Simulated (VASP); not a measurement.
Method: PBE GGA, VASP's PBE PAW potentials (set 64) (plane waves; VASP).

VASP ran on this input.

**POSCAR**
```
Al4Ga4N8
1
    3.1703393074    -5.4933111483    -0.0020363584
    3.1703393074     5.4933111483    -0.0020363584
   -0.0032821657     0.0000000000     5.1387498368
Ga Al N
4 4 8
Direct
  0.3346895101   0.1688162205   0.5021923855
  0.3329079735   0.6651362879   0.5019948381
  0.1651362879   0.8329089735   0.0019948381
  0.6688162205   0.8346905101   0.0021923855
  0.1644607103   0.3317169518   0.0015735356
  0.8337255505   0.1684024003   0.5014766382
  0.6684024003   0.3337245505   0.0014766382
  0.8317169518   0.6644607103   0.5015735356
  0.3378126481   0.1749688960   0.8877613723
  0.1581567018   0.3285441896   0.3727646890
  0.3299523643   0.6590155117   0.8852072338
  0.1590155117   0.8299533643   0.3852072338
  0.8369659225   0.1747221610   0.8750293075
  0.6747221610   0.3369649225   0.3750293075
  0.8285441896   0.6581567018   0.8727646890
  0.6749688960   0.8378136481   0.3877613723
```

KPOINTS:
```
K-points
0
Gamma
  4 4 4
0 0 0
```

### INCAR
```
SYSTEM = Al4Ga4N8
PREC = Accurate
ENCUT = 500
EDIFF = 1E-6
NELM = 100
ALGO = Normal
LREAL = Auto
LASPH = .TRUE.
ISMEAR = 0
SIGMA = 0.05
GGA = PE
LMAXMIX = 4
LWAVE = .TRUE.
LCHARG = .FALSE.
```

POTCAR, in this order: Ga_d Al N (PBE.64 set). Program: vasp_std.

The run wrote:

File OUTCAR:
```
 ion  position               nearest neighbor table
   1  0.335  0.169  0.502-  12 1.96  10 1.96  14 1.98   9 1.98
   2  0.333  0.665  0.502-  12 1.96  10 1.96  16 1.97  11 1.97
   3  0.165  0.833  0.002-  11 1.96  15 1.96   9 1.97  12 1.97
   4  0.669  0.835  0.002-  11 1.96  15 1.96  13 1.98  16 1.98
   5  0.164  0.332  0.002-  11 1.89   9 1.91  10 1.91  13 1.91   6 3.15   6 3.15   7 3.15   7 3.19
  LATTYP: Found a base centered monoclinic cell.
 ALAT       =     6.3406799228
 B/A-ratio  =     1.7327199023
 C/A-ratio  =     0.8104416163
 COS(beta)  =    -0.0012810241
 Subroutine PRICEL returns:
 Original cell was already a primitive cell.
 Subroutine GETGRP returns: Found  2 space group operations
The static configuration has the point symmetry C_1 .
 The point group associated with its full space group is C_1h.
The dynamic configuration has the point symmetry C_1 .
 Subroutine INISYM returns: Found  2 space group operations
 Subroutine IBZKPT returns following result:
 Found     24 irreducible k-points:

 Following reciprocal coordinates:
            Coordinates               Weight
  0.000000  0.000000  0.000000      1.000000
  0.250000  0.000000  0.000000      4.000000
...
```

File OSZICAR:
```
       N       E                     dE             d eps       ncg     rms          rms(c)
DAV:   1     0.127348059094E+04    0.12735E+04   -0.44619E+04  3388   0.247E+03
DAV:   2     0.178870448897E+03   -0.10946E+04   -0.10486E+04  3208   0.730E+02
DAV:   3    -0.983697808588E+02   -0.27724E+03   -0.26704E+03  3600   0.235E+02
DAV:   4    -0.124987627267E+03   -0.26618E+02   -0.26441E+02  4040   0.783E+01
DAV:   5    -0.125799699484E+03   -0.81207E+00   -0.80885E+00  3764   0.146E+01    0.229E+01
DAV:   6    -0.107662889482E+03    0.18137E+02   -0.74150E+01  5616   0.655E+01    0.708E+00
DAV:   7    -0.108207614578E+03   -0.54473E+00   -0.80155E+00  3480   0.135E+01    0.551E+00
DAV:   8    -0.108195198369E+03    0.12416E-01   -0.11418E+00  4504   0.113E+01    0.134E+00
DAV:   9    -0.108138942669E+03    0.56256E-01   -0.32782E-01  4944   0.755E+00    0.597E-01
DAV:  10    -0.108140119758E+03   -0.11771E-02   -0.35144E-02  3768   0.158E+00    0.251E-01
DAV:  11    -0.108140899377E+03   -0.77962E-03   -0.66042E-03  4320   0.153E+00    0.647E-02
DAV:  12    -0.108141079336E+03   -0.17996E-03   -0.18089E-03  3870   0.748E-01    0.322E-02
DAV:  13    -0.108141157507E+03   -0.78171E-04   -0.76935E-04  4304   0.182E-01    0.204E-02
DAV:  14    -0.108141168199E+03   -0.10692E-04   -0.46841E-05  4352   0.813E-02    0.141E-02
DAV:  15    -0.108141170731E+03   -0.25322E-05   -0.27411E-05  4760   0.156E-01    0.562E-03
DAV:  16    -0.108141172030E+03   -0.12988E-05   -0.17064E-05  3568   0.446E-02    0.321E-03
DAV:  17    -0.108141172168E+03   -0.13800E-06   -0.26116E-06  2360   0.133E-02
   1 F= -.10814117E+03 E0= -.10814117E+03  d E =-.244460E-16
```

File OUTCAR:
```
------------------------ aborting loop because EDIFF is reached ----------------------------------------
  FORCE on cell =-STRESS in cart. coord.  units (eV):
  Direction    XX          YY          ZZ          XY          YZ          ZX
  --------------------------------------------------------------------------------------
  Total       -0.0303370     -0.0211811     -0.0357793      0.0000000      0.0000000      0.0007958
  in kB       -0.2715542     -0.1895974     -0.3202693      0.0000000      0.0000000      0.0071231
  external PRESSURE =      -0.2604736 kB  Pullay stress =       0.0000000 kB
  volume of cell :      178.99
      direct lattice vectors                 reciprocal lattice vectors
     3.170339307 -5.493311148 -0.002036358     0.157711890 -0.091019785  0.000100732
     3.170339307  5.493311148 -0.002036358     0.157711890  0.091019785  0.000100732
    -0.003282166  0.000000000  5.138749837     0.000124995  0.000000000  0.194599940
 POSITION                                       TOTAL-FORCE (eV/Angst)
 -----------------------------------------------------------------------------------
      1.59464     -0.91119      2.57962         0.003279      0.001901     -0.002172
      3.16249      1.82503      2.57759        -0.004578     -0.002495      0.008855
      3.16414      3.66828      0.00822        -0.004578      0.002495      0.008855
      4.76662      0.91120      0.00820         0.003279     -0.001901     -0.002172
      1.57305      0.91879      0.00708        -0.000814      0.001094      0.001128
      3.17544     -3.65483      2.57492         0.002258     -0.000203     -0.009730
      3.17708     -1.83849      0.00555         0.002258      0.000203     -0.009730
      4.74174     -0.91879      2.57441        -0.000814     -0.001094      0.001128
      1.62278     -0.89455      4.56094        -0.001139      0.001290      0.004264
      1.54178      0.93599      1.91455         0.001390      0.002455     -0.002809
      3.13246      1.80765      4.54684        -0.003506     -0.000495      0.005231
      3.13410      3.68567      1.97747        -0.003506      0.000495      0.005231
      3.20452     -3.63791      4.49450         0.003109     -0.001825     -0.004767
      3.20616     -1.85541      1.92512         0.003109      0.001825     -0.004767
      4.71048     -0.93599      4.48189         0.001390     -0.002455     -0.002809
      4.79476      0.89456      1.98953        -0.001139     -0.001290      0.004264
 -----------------------------------------------------------------------------------
    total drift:                                0.002049      0.012063     -0.021649
  FREE ENERGIE OF THE ION-ELECTRON SYSTEM (eV)
  ---------------------------------------------------
  free  energy   TOTEN  =      -108.1411721681 eV

  energy  without entropy=     -108.1411721681  energy(sigma->0) =     -108.14117217
```
(Selected blocks of OUTCAR.)
